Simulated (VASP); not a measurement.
Output of a VASP run:

File OUTCAR:
```
 ion  position               nearest neighbor table
   1  0.000  0.000  0.465-   5 2.88   5 2.88   8 2.88   8 2.88
   2  0.000  0.500  0.325-   5 2.88   5 2.88   6 2.88   6 2.88
   3  0.000  0.000  0.745-   7 2.88   7 2.88
   4  0.000  0.500  0.605-   7 2.88   8 2.88   7 2.88   8 2.88
   5  0.500  0.500  0.395-   1 2.88   2 2.88   2 2.88   1 2.88
   6  0.500  0.000  0.255-   2 2.88   2 2.88
   7  0.500  0.500  0.675-   4 2.88   4 2.88   3 2.88   3 2.88
   8  0.500  0.000  0.535-   4 2.88   4 2.88   1 2.88   1 2.88
  LATTYP: Found a simple tetragonal cell.
 ALAT       =     4.7397470000
 C/A-ratio  =     4.9612352727
 Subroutine PRICEL returns:
 Original cell was already a primitive cell.
 Subroutine GETGRP returns: Found  4 space group operations
The static configuration has the point symmetry C_2v.
The dynamic configuration has the point symmetry C_2v.
The overall configuration has the point symmetry C_2v.
 Subroutine INISYM returns: Found  4 space group operations
 Subroutine IBZKPT returns following result:
 Found      9 irreducible k-points:

 Following reciprocal coordinates:
            Coordinates               Weight
  0.000000  0.000000  0.000000      1.000000
  0.200000  0.000000  0.000000      4.000000
  0.400000  0.000000  0.000000      4.000000
  0.000000  0.200000  0.000000      2.000000
 -0.200000  0.200000  0.000000      2.000000
  0.200000  0.200000  0.000000      4.000000
 -0.400000 -0.400000  0.000000      4.000000
  0.000000  0.400000  0.000000      2.000000
 -0.400000  0.400000  0.000000      2.000000
   k-points           NKPTS =      9   k-points in BZ     NKDIM =      9   number of bands    NBANDS=     86
   number of dos      NEDOS =    301   number of ions     NIONS =      8
   total plane-waves  NPLWV = 156800
   dimension x,y,z NGX =    28 NGY =   40 NGZ =  140
   dimension x,y,z NGXF=    56 NGYF=   80 NGZF=  280
   ions per type =               4   4
   PREC   = accura    normal or accurate (medium, high low for compatibility)
   ISTART =      0    job   : 0-new  1-cont  2-samecut
   ICHARG =      2    charge: 1-file 2-atom 10-const
   ISPIN  =      1    spin polarized calculation?
   LNONCOLLINEAR =      T non collinear calculations
   LSORBIT =      T    spin-orbit coupling
   INIWAV =      1    electr: 0-lowe 1-rand  2-diag
   ENCUT  =  300.0 eV  22.05 Ry    4.70 a.u.   6.69  9.47 33.21*2*pi/ulx,y,z
   NELM   =    100;   NELMIN=  2; NELMDL= -5     # of ELM steps
   EDIFF  = 0.1E-05   stopping-criterion for ELM
   LREAL  =      F    real-space projection
   NLSPLINE    = F    spline interpolate recip. space projectors
   LMAXMIX     =    6 max onsite mixed and CHGCAR
   VOSKOWN=      0    Vosko Wilk Nusair interpolation
   EDIFFG = 0.1E-04   stopping-criterion for IOM
   NSW    =      0    number of steps for IOM
   NBLOCK =      1;   KBLOCK =      1    inner block; outer block
   IBRION =     -1    ionic relax: 0-MD 1-quasi-New 2-CG
   NFREE  =      0    steps in history (QN), initial steepest desc. (CG)
   ISIF   =      2    stress and relaxation
   ISYM   =      2    0-nonsym 1-usesym 2-fastsym
   TEIN   =    0.0    initial temperature
   TEBEG  =    0.0;   TEEND  =   0.0 temperature during run
   SMASS  =  -3.00    Nose mass-parameter (am)
   PSTRESS=    0.0 pullay stress
   NELECT =      72.0000    total number of electrons
   EFERMI =   0.00;   METHOD = LEGACY
   ISMEAR =     0;   SIGMA  =   0.10  broadening in eV -4-tet -1-fermi 0-gaus
   IALGO  =     38    algorithm
   LDIAG  =      T    sub-space diagonalisation (order eigenvalues)
   IMIX   =      4    mixing-type and parameters
     AMIX     =   0.40;   BMIX     =  1.00
     AMIX_MAG =   1.60;   BMIX_MAG =  1.00
     AMIN     =   0.10
   GGA     = CA    functional components
   VOSKOWN =     0    Vosko Wilk Nusair interpolation
   LHFCALC =     F    Hartree Fock is set to
   LHFONE  =     F    Hartree Fock one center treatment
   AEXX    =    0.0000 exact exchange contribution
   IVDW    =     0    specifies the selected vdW correction
   LEPSILON=     F    determine dielectric tensor
...
```

OSZICAR:
```
       N       E                     dE             d eps       ncg     rms          rms(c)
DAV:   1     0.426020706354E+03    0.42602E+03   -0.20709E+04  1556   0.862E+02
DAV:   2     0.181145293018E+02   -0.40791E+03   -0.39321E+03  1898   0.238E+02
DAV:   3    -0.192069301239E+02   -0.37321E+02   -0.36683E+02  1776   0.743E+01
DAV:   4    -0.203184594958E+02   -0.11115E+01   -0.11064E+01  1808   0.123E+01
DAV:   5    -0.203484436268E+02   -0.29984E-01   -0.29968E-01  1778   0.219E+00    0.165E+01
DAV:   6    -0.314527296913E+02   -0.11104E+02   -0.71146E+00  2240   0.502E+01    0.183E+01
DAV:   7    -0.199138092528E+02    0.11539E+02   -0.46149E+01  2068   0.314E+01    0.116E+01
DAV:   8    -0.196158779102E+02    0.29793E+00   -0.92405E+00  1708   0.944E+00    0.753E+00
DAV:   9    -0.190778295057E+02    0.53805E+00   -0.53802E-01  1802   0.441E+00    0.255E+00
DAV:  10    -0.189711424532E+02    0.10669E+00   -0.19838E-01  1808   0.477E+00    0.204E+00
DAV:  11    -0.189807447370E+02   -0.96023E-02   -0.39173E-01  1682   0.351E+00    0.133E+00
DAV:  12    -0.189368280055E+02    0.43917E-01   -0.48880E-02  1810   0.277E+00    0.130E+00
DAV:  13    -0.189158819542E+02    0.20946E-01   -0.65797E-02  1718   0.147E+00    0.527E-01
DAV:  14    -0.189124214121E+02    0.34605E-02   -0.17585E-02  1664   0.665E-01    0.249E-01
DAV:  15    -0.189133477040E+02   -0.92629E-03   -0.23754E-03  1660   0.222E-01    0.242E-01
DAV:  16    -0.189126650147E+02    0.68269E-03   -0.37405E-04  1730   0.113E-01    0.151E-01
DAV:  17    -0.189124388833E+02    0.22613E-03   -0.58464E-04  1688   0.103E-01    0.568E-02
DAV:  18    -0.189124568158E+02   -0.17932E-04   -0.82843E-05  1660   0.441E-02    0.467E-02
DAV:  19    -0.189124552169E+02    0.15989E-05   -0.16272E-05  1720   0.156E-02    0.229E-02
DAV:  20    -0.189124709495E+02   -0.15733E-04   -0.72602E-06  1488   0.180E-02    0.142E-02
DAV:  21    -0.189124778659E+02   -0.69165E-05   -0.83333E-06  1454   0.146E-02    0.819E-03
DAV:  22    -0.189124817213E+02   -0.38554E-05   -0.15362E-06  1174   0.662E-03    0.529E-03
DAV:  23    -0.189124882683E+02   -0.65469E-05   -0.10961E-06  1106   0.511E-03    0.598E-03
DAV:  24    -0.189124913293E+02   -0.30611E-05   -0.56997E-07  1070   0.393E-03    0.289E-03
DAV:  25    -0.189124949484E+02   -0.36190E-05   -0.22723E-07  1044   0.154E-03    0.147E-03
DAV:  26    -0.189124993018E+02   -0.43534E-05   -0.31905E-07  1010   0.226E-03    0.184E-03
DAV:  27    -0.189125015919E+02   -0.22901E-05   -0.95150E-08   950   0.162E-03    0.116E-03
DAV:  28    -0.189125046255E+02   -0.30336E-05   -0.19755E-07   986   0.130E-03    0.108E-03
DAV:  29    -0.189125051640E+02   -0.53841E-06   -0.16701E-08   900   0.513E-04
   1 F= -.18912505E+02 E0= -.18890171E+02  d E =-.446685E-01  mag=     0.0000     0.0000     0.0000
```

### OUTCAR
```
------------------------ aborting loop because EDIFF is reached ----------------------------------------
  FORCE on cell =-STRESS in cart. coord.  units (eV):
  Direction    XX          YY          ZZ          XY          YZ          ZX
  --------------------------------------------------------------------------------------
  Total       -6.4200549     -8.1714212     -6.3051391      0.0000000      0.0000000      0.0000000
  in kB      -19.4712584    -24.7829430    -19.1227325      0.0000000      0.0000000      0.0000000
  external PRESSURE =     -21.1256446 kB  Pullay stress =       0.0000000 kB
  volume of cell :      528.27
      direct lattice vectors                 reciprocal lattice vectors
     4.739747000  0.000000000  0.000000000     0.210981725  0.210981725  0.000000000
    -4.739747000  4.739747000  0.000000000     0.000000000  0.210981725  0.000000000
     0.000000000  0.000000000 23.515000000     0.000000000  0.000000000  0.042526047
 POSITION                                       TOTAL-FORCE (eV/Angst)
 -----------------------------------------------------------------------------------
      0.00000      0.00000     10.93499        -0.000000      0.000000     -0.201095
     -2.36987      2.36987      7.64501        -0.000000      0.000000     -0.507342
      0.00000      0.00000     17.51501         0.000000      0.000000     -0.379410
     -2.36987      2.36987     14.22500        -0.000000      0.000000     -0.155522
      0.00000      2.36987      9.29000        -0.000000      0.000000      0.269299
      2.36987      0.00000      5.99999        -0.000000      0.000000      0.841079
      0.00000      2.36987     15.86999        -0.000000      0.000000     -0.016337
      2.36987      0.00000     12.58001        -0.000000      0.000000      0.149327
 -----------------------------------------------------------------------------------
    total drift:                               -0.000000     -0.000000     -0.000471
  FREE ENERGIE OF THE ION-ELECTRON SYSTEM (eV)
  ---------------------------------------------------
  free  energy   TOTEN  =       -18.9125051640 eV

  energy  without entropy=      -18.8678366692  energy(sigma->0) =      -18.89017092

 total charge

# of ion       s       p       d       tot
------------------------------------------
    1        0.759   0.365   9.328  10.452
    2        0.755   0.371   9.318  10.444
    3        0.907   0.181   9.335  10.424
    4        0.762   0.363   9.327  10.452
    5        1.390   1.904   0.028   3.323
    6        1.404   1.856   0.014   3.274
    7        1.402   1.902   0.028   3.332
    8        1.389   1.913   0.028   3.330
--------------------------------------------------
tot          8.769   8.856  37.405  55.030

 magnetization (x)

# of ion       s       p       d       tot
------------------------------------------
    1        0.000   0.000   0.000   0.000
    2        0.000   0.000   0.000   0.000
    3        0.000   0.000   0.000   0.000
    4        0.000   0.000   0.000   0.000
    5        0.000   0.000   0.000   0.000
    6        0.000   0.000   0.000   0.000
    7        0.000   0.000   0.000   0.000
    8        0.000   0.000   0.000   0.000
--------------------------------------------------
tot          0.000   0.000   0.000   0.000

 magnetization (y)

# of ion       s       p       d       tot
------------------------------------------
    1        0.000   0.000   0.000   0.000
    2        0.000   0.000   0.000   0.000
    3        0.000   0.000   0.000   0.000
    4        0.000   0.000   0.000   0.000
    5        0.000   0.000   0.000   0.000
    6        0.000   0.000   0.000   0.000
...
```
(Selected blocks of OUTCAR.)

File POSCAR:
```
HgTe
1
    4.7397470000     0.0000000000     0.0000000000
   -4.7397470000     4.7397470000     0.0000000000
    0.0000000000     0.0000000000    23.5150000000
Hg Te
4 4
Direct
  0.0000000000   0.0000000000   0.4650220000
  0.0000000000   0.5000000000   0.3251120000
  0.0000000000   0.0000000000   0.7448440000
  0.0000000000   0.5000000000   0.6049330000
  0.5000000000   0.5000000000   0.3950670000
  0.5000000000   0.0000000000   0.2551560000
  0.5000000000   0.5000000000   0.6748880000
  0.5000000000   0.0000000000   0.5349780000
```

Problem. Write an INCAR and KPOINTS that could have produced this output.

Solution. One answer among several that fit: the input of the run itself, LDA (Ceperley-Alder, Perdew-Zunger) with spin-orbit coupling, plane waves, VASP's LDA PAW potentials (set 64).

### INCAR
```
# general
SYSTEM       =HgTe
PREC         =Accurate
ENCUT        =300
LREAL        =.False.
LASPH        =.True.

# electronic loop
EDIFF        =1E-6
NELM         =100   # most electronic steps
ALGO         =Normal   # blocked Davidson
LMAXMIX      =6

# smearing
ISMEAR       =0   # Gaussian
SIGMA        =0.1

# functional
GGA_COMPAT   =.False.

# spin
MAGMOM       =0.0 0.0 0.0 0.0 0.0 0.0 0.0 0.0 0.0 0.0 0.0 0.0 0.0 0.0 0.0 0.0 0.0 0.0 0.0 0.0 0.0 0.0 0.0 0.0
LSORBIT      =.True.
LNONCOLLINEAR=.True.

# ions
ISIF         =2   # forces and stress, cell fixed

# output
LWAVE        =.False.
LCHARG       =.False.
LORBIT       =11

# other
LDIPOL       =.True.
IDIPOL       =3
DIPOL        =0.5 0.5 0.5
```

File KPOINTS:
```
Automatic
0
gamma
 5 5 1
0 0 0
```

POTCAR, in this order: Hg Te (LDA.64 set). Program: vasp_ncl.

The cell holds a wide vacuum, so values per volume refer to the whole cell.

The cell is an unrelaxed, slightly strained (001) slab of zinc-blende HgTe with vacuum. It is polar: one face ends in Te, the other in Hg.
